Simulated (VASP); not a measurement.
# NbGeAs (P4/nmm) in VASP: single point with PBEsol

Aim: the single point of NbGeAs with PBEsol.

Everything below comes from runs of VASP 6.6.1. Logs are shortened: lines on timing, memory, paths and dates and some standing lists are left out, and cuts for length are marked.

### Step 1. The cell of the first run

The structure is tetragonal, space group P4/nmm (No. 129). The conventional cell has a = 3.539 Å, b = 3.539 Å, c = 8.008 Å, α = 90.00°, β = 90.00°, γ = 90.00°. As (site symmetry 4mm) has 5 Nb at 2.72 to 2.85 Å and 8 As at 3.08 to 3.54 Å and 4 Ge at 3.58 Å within 3.6 Å. Ge (site symmetry -4m2) has 4 Ge at 2.50 Å and 4 Nb at 2.71 Å within 3.3 Å. Within 3.6 Å of Nb (site symmetry 4mm) lie 4 Ge at 2.71 Å and 5 As at 2.72 to 2.85 Å and 4 Nb at 3.54 Å.

### Step 2. Single point, PBEsol

INCAR reads:

```
SYSTEM = NbGeAs
PREC = Accurate
ENCUT = 520
EDIFF = 1E-6
ISMEAR = -1
SIGMA = 0.1
LREAL = .FALSE.
LASPH = .TRUE.
NELM = 60
ALGO = Normal
ISIF = 2
LWAVE = .FALSE.
LCHARG = .TRUE.
GGA = PS
LELF = .TRUE.
LVHAR = .TRUE.
NBANDS = 41
```

KPOINTS reads:

```
Automatic mesh
0
G
  10 10 4
  0 0 0
```

POSCAR reads:

```
NbGeAs
1.0
    3.5387080000      0.0000000000      0.0000000000
    0.0000000000      3.5387080000      0.0000000000
    0.0000000000      0.0000000000      8.0076100000
As Ge Nb
2 2 2
Direct
    0.2500000000      0.2500000000      0.6117000000
    0.7500000000      0.7500000000      0.3883000000
    0.7500000000      0.2500000000      0.0000000000
    0.2500000000      0.7500000000      0.0000000000
    0.2500000000      0.2500000000      0.2558000000
    0.7500000000      0.7500000000      0.7442000000
```

Potentials or basis: VASP PAW PBE potentials, release 64 (As, Ge_d, Nb_sv).

On the command line:

```console
$ cat potpaw_PBE.64/As/POTCAR potpaw_PBE.64/Ge_d/POTCAR potpaw_PBE.64/Nb_sv/POTCAR > POTCAR
$ mpirun -np 1 vasp_std > vasp.out
```

OUTCAR:

```text
SYSTEM = NbGeAs
   PREC = Accurate
   ENCUT = 520
   EDIFF = 1E-6
   ISMEAR = -1
   LREAL = .FALSE.
   LASPH = .TRUE.
   NELM = 60
   ISIF = 2
   GGA = PS

 ion  position               nearest neighbor table
   1  0.250  0.250  0.612-   6 2.72   6 2.72   6 2.72   6 2.72   5 2.85
   2  0.750  0.750  0.388-   5 2.72   5 2.72   5 2.72   5 2.72   6 2.85
   3  0.750  0.250  0.000-   4 2.50   4 2.50   4 2.50   4 2.50   6 2.71   6 2.71   5 2.71   5 2.71

   4  0.250  0.750  0.000-   3 2.50   3 2.50   3 2.50   3 2.50   5 2.71   6 2.71   6 2.71   5 2.71

   5  0.250  0.250  0.256-   3 2.71   4 2.71   4 2.71   3 2.71   2 2.72   2 2.72   2 2.72   2 2.72
                             1 2.85
   6  0.750  0.750  0.744-   3 2.71   4 2.71   3 2.71   4 2.71   1 2.72   1 2.72   1 2.72   1 2.72
                             2 2.85

  LATTYP: Found a simple tetragonal cell.
 ALAT       =     3.5387080000
 C/A-ratio  =     2.2628626041

  Lattice vectors:

 A1 = (   3.5387080000,   0.0000000000,   0.0000000000)
 A2 = (   0.0000000000,   3.5387080000,   0.0000000000)
 A3 = (   0.0000000000,   0.0000000000,   8.0076100000)

Analysis of symmetry for initial positions (statically):
=====================================================================
 Subroutine PRICEL returns:
 Original cell was already a primitive cell.

 Routine SETGRP: Setting up the symmetry group for a
 simple tetragonal supercell.

 Subroutine GETGRP returns: Found 16 space group operations
 (whereof  4 operations were pure point group operations)
 out of a pool of 16 trial point group operations.

The static configuration has the point symmetry C_2h.
 The point group associated with its full space group is D_4h.

Analysis of symmetry for dynamics (positions and initial velocities):
=====================================================================
 Subroutine PRICEL returns:
 Original cell was already a primitive cell.

 Routine SETGRP: Setting up the symmetry group for a
 simple tetragonal supercell.

 Subroutine GETGRP returns: Found 16 space group operations
 (whereof  4 operations were pure point group operations)
 out of a pool of 16 trial point group operations.

The dynamic configuration has the point symmetry C_2h.
 The point group associated with its full space group is D_4h.

 Subroutine INISYM returns: Found 16 space group operations
 (whereof  4 operations are pure point group operations),
 and found     1 'primitive' translations

----------------------------------------------------------------------------------------

                                     Primitive cell

  volume of cell :     100.2749

  direct lattice vectors                    reciprocal lattice vectors
     3.538708000  0.000000000  0.000000000     0.282589013  0.000000000  0.000000000
     0.000000000  3.538708000  0.000000000     0.000000000  0.282589013  0.000000000
     0.000000000  0.000000000  8.007610000     0.000000000  0.000000000  0.124881207

  length of vectors
     3.538708000  3.538708000  8.007610000     0.282589013  0.282589013  0.124881207

  position of ions in fractional coordinates (direct lattice)
     0.250000000  0.250000000  0.611700000
     0.750000000  0.750000000  0.388300000
     0.750000000  0.250000000  0.000000000
     0.250000000  0.750000000  0.000000000
     0.250000000  0.250000000  0.255800000
     0.750000000  0.750000000  0.744200000

  ion indices of the primitive-cell ions
   primitive index   ion index
                 1           1
                 2           2
                 3           3
                 4           4
                 5           5
                 6           6

----------------------------------------------------------------------------------------

 KPOINTS: Automatic mesh

Automatic generation of k-mesh.
 Grid dimensions read from file:
 generate k-points for:   10   10    4

 Generating k-lattice:

  Cartesian coordinates                     Fractional coordinates (reciprocal lattice)
     0.028258901  0.000000000  0.000000000     0.100000000  0.000000000  0.000000000
     0.000000000  0.028258901  0.000000000     0.000000000  0.100000000  0.000000000
     0.000000000  0.000000000  0.031220302     0.000000000  0.000000000  0.250000000

  Length of vectors
     0.028258901  0.028258901  0.031220302

  Shift w.r.t. Gamma in fractional coordinates (k-lattice)
     0.000000000  0.000000000  0.000000000

 Subroutine IBZKPT returns following result:
 ===========================================

 Found     63 irreducible k-points:

 Following reciprocal coordinates:
            Coordinates               Weight
  0.000000  0.000000  0.000000      1.000000
  0.100000  0.000000  0.000000      4.000000
  0.200000  0.000000  0.000000      4.000000
  0.300000  0.000000  0.000000      4.000000
  0.400000  0.000000  0.000000      4.000000
  0.500000  0.000000  0.000000      2.000000
[... 16 lines left out ...]
  0.100000  0.000000  0.250000      8.000000
  0.200000  0.000000  0.250000      8.000000
 [... further k-points ...]
   k-points           NKPTS =     63   k-points in BZ     NKDIM =     63   number of bands    NBANDS=     41
   number of dos      NEDOS =    301   number of ions     NIONS =      6
   total plane-waves  NPLWV =  47040
   dimension x,y,z NGX =    28 NGY =   28 NGZ =   60
   dimension x,y,z NGXF=    56 NGYF=   56 NGZF=  120
   ions per type =               2   2   2
   NGX,Y,Z   is equivalent  to a cutoff of  13.15, 13.15, 12.46 a.u.
   NGXF,Y,Z  is equivalent  to a cutoff of  26.31, 26.31, 24.91 a.u.
 SYSTEM =  NbGeAs
   PREC   = accura    normal or accurate (medium, high low for compatibility)
   ISTART =      0    job   : 0-new  1-cont  2-samecut
   ICHARG =      2    charge: 1-file 2-atom 10-const
   ISPIN  =      1    spin polarized calculation?
   LNONCOLLINEAR =      F non collinear calculations
   LSORBIT =      F    spin-orbit coupling
   LASPH  =      T    aspherical Exc in radial PAW
   ENCUT  =  520.0 eV  38.22 Ry    6.18 a.u.   6.58  6.58 14.89*2*pi/ulx,y,z
   NELM   =     60;   NELMIN=  2; NELMDL= -5     # of ELM steps
   EDIFF  = 0.1E-05   stopping-criterion for ELM
   LREAL  =      F    real-space projection
   EDIFFG = 0.1E-04   stopping-criterion for IOM
   NSW    =      0    number of steps for IOM
   IBRION =     -1    ionic relax: 0-MD 1-quasi-New 2-CG
   NFREE  =      0    steps in history (QN), initial steepest desc. (CG)
   ISIF   =      2    stress and relaxation
   ISYM   =      2    0-nonsym 1-usesym 2-fastsym
   POTIM  = 0.5000    time-step for ionic-motion
   TEBEG  =    0.0;   TEEND  =   0.0 temperature during run
   PSTRESS=    0.0 pullay stress
   NELECT =      64.0000    total number of electrons
   NUPDOWN=      -1.0000    fix difference up-down
   EMIN   =  10.00;   EMAX   =-10.00  energy-range for DOS
   EFERMI =   0.00;   METHOD = LEGACY
   ISMEAR =    -1;   SIGMA  =   0.10  broadening in eV -4-tet -1-fermi 0-gaus
   EFERMI_NEDOS =   21; number of points for ismear=-14 and -15
   IALGO  =     38    algorithm
   IMIX   =      4    mixing-type and parameters
     AMIX     =   0.40;   BMIX     =  1.00
     AMIX_MAG =   1.60;   BMIX_MAG =  1.00
  volume/ion in A,a.u.               =      16.71       112.78
  Fermi-wavevector in a.u.,A,eV,Ry     =   1.409518  2.663603 27.031261  1.986742
  Thomas-Fermi vector in A             =   2.531566
   LORBIT       =      0    0 simple, 1 ext, 2 COOP (PROOUT), +10 PAW based schemes
   GGA     = PS    functional components
   LHFCALC =     F    Hartree Fock is set to
   AEXX    =    0.0000 exact exchange contribution
   IVDW    =     0    specifies the selected vdW correction
   LEPSILON=     F    determine dielectric tensor
   LRPA    =     F    only Hartree local field effects (RPA)
 non-spin polarized calculation
  energy-cutoff  :      520.00
  volume of cell :      100.27
 maximum number of plane-waves:      2730
 NGX is ok and might be reduce to    28
   NGX = 13   NGY = 13   NGZ = 29

 number of electron      63.9999954 magnetization

 Free energy of the ion-electron system (eV)
  ---------------------------------------------------
  ext. energy  EPLUGINS =         0.00000000
  ---------------------------------------------------
  free energy    TOTEN  =       -45.16362170 eV

  energy without entropy =      -45.10631977  energy(sigma->0) =      -45.13497074

 E-fermi :   9.5480     XC(G=0): -12.1251

 val. band max:        9.5399304192   @ k =   0.1000   0.1000   0.2500
 cond. band min:       9.5802012772   @ k =   0.2000   0.0000   0.2500
 fundamental gap:      0.0402708579
 Fermi energy:         9.5479992278

 k-point     1 :       0.0000    0.0000    0.0000
  band No.  band energies     occupation
      1     -45.6238      2.00000
      2     -45.6230      2.00000
      3     -21.7792      2.00000
      4     -21.7499      2.00000
      5     -21.7128      2.00000
      6     -21.7128      2.00000
[... 33 lines left out ...]
     40      13.6503      0.00000
     41      13.6868      0.00000

 k-point     2 :       0.1000    0.0000    0.0000
  band No.  band energies     occupation
      1     -45.6230      2.00000
      2     -45.6222      2.00000
      3     -21.7768      2.00000
      4     -21.7490      2.00000
      5     -21.7272      2.00000
      6     -21.7267      2.00000
[... 33 lines left out ...]
     40      13.5055      0.00000
     41      13.6649      0.00000

 k-point     3 :       0.2000    0.0000    0.0000
  band No.  band energies     occupation
      1     -45.6208      2.00000
      2     -45.6202      2.00000
      3     -21.7713      2.00000
      4     -21.7646      2.00000
      5     -21.7633      2.00000
      6     -21.7466      2.00000
[... 875 lines left out ...]
      2     -45.6223      2.00000
      3     -21.7729      2.00000
      4     -21.7531      2.00000
      5     -21.7280      2.00000
      6     -21.7257      2.00000
[... 33 lines left out ...]
     40      13.6186      0.00000
     41      13.7247      0.00000

 k-point    24 :       0.2000    0.0000    0.2500
  band No.  band energies     occupation
      1     -45.6207      2.00000
      2     -45.6203      2.00000
      3     -21.7696      2.00000
      4     -21.7655      2.00000
      5     -21.7612      2.00000
      6     -21.7494      2.00000
[... 33 lines left out ...]
     40      13.6940      0.00000
     41      13.8061      0.00000

 [... further k-points ...]

------------------------ aborting loop because EDIFF is reached ----------------------------------------

  FORCE on cell =-STRESS in cart. coord.  units (eV):
  Direction    XX          YY          ZZ          XY          YZ          ZX
  --------------------------------------------------------------------------------------
  -------------------------------------------------------------------------------------
  Total        0.3399374      0.3399374     -1.2467221      0.0000000     -0.0000000      0.0000000
  in kB        5.4314673      5.4314673    -19.9199332      0.0000000     -0.0000000      0.0000000
  external PRESSURE =      -3.0189996 kB  Pullay stress =       0.0000000 kB

 VOLUME and BASIS-vectors are now :
 -----------------------------------------------------------------------------
  energy-cutoff  :      520.00
  volume of cell :      100.27
      direct lattice vectors                 reciprocal lattice vectors
     3.538708000  0.000000000  0.000000000     0.282589013  0.000000000  0.000000000
     0.000000000  3.538708000  0.000000000     0.000000000  0.282589013  0.000000000
     0.000000000  0.000000000  8.007610000     0.000000000  0.000000000  0.124881207

 POSITION                                       TOTAL-FORCE (eV/Angst)
 -----------------------------------------------------------------------------------
      0.88468      0.88468      4.89826         0.000000     -0.000000     -0.099685
      2.65403      2.65403      3.10935         0.000000     -0.000000      0.099685
      2.65403      0.88468      0.00000        -0.000000     -0.000000      0.000000
      0.88468      2.65403      0.00000        -0.000000     -0.000000      0.000000
      0.88468      0.88468      2.04835         0.000000     -0.000000      0.610719
      2.65403      2.65403      5.95926         0.000000      0.000000     -0.610719
 -----------------------------------------------------------------------------------
    total drift:                                0.000000      0.000000     -0.000000

  FREE ENERGIE OF THE ION-ELECTRON SYSTEM (eV)
  ---------------------------------------------------
  free  energy   TOTEN  =       -45.1636217034 eV

  energy  without entropy=      -45.1063197701  energy(sigma->0) =      -45.13497074
```

Wall time 2.6 min (1 thread of Oxide Virtual Turin-like, shared host); peak memory 0.32 GiB.

Results:

```yaml
Free_energy: -45.1636 eV
Pressure: -0.3 GPa
Largest_force: 0.611 eV/Å
Band_gap_on_the_k_mesh: zero (bands 32 and 33 overlap by 0.49 eV)
```

Forces in eV/Å, atoms in the order of the input:
```
As   0.000  0.000 -0.100
As   0.000  0.000  0.100
Ge   0.000  0.000  0.000
Ge   0.000  0.000  0.000
Nb   0.000  0.000  0.611
Nb   0.000  0.000 -0.611
```

Stress tensor (GPa, compression positive):
```
 0.54  0.00  0.00
 0.00  0.54  0.00
 0.00  0.00 -1.99
```

Caveat: the PAW data sets were made with another functional, which shifts forces and pressure a little.

The gap in the log of VASP goes by the Fermi energy; the results here count the filled bands.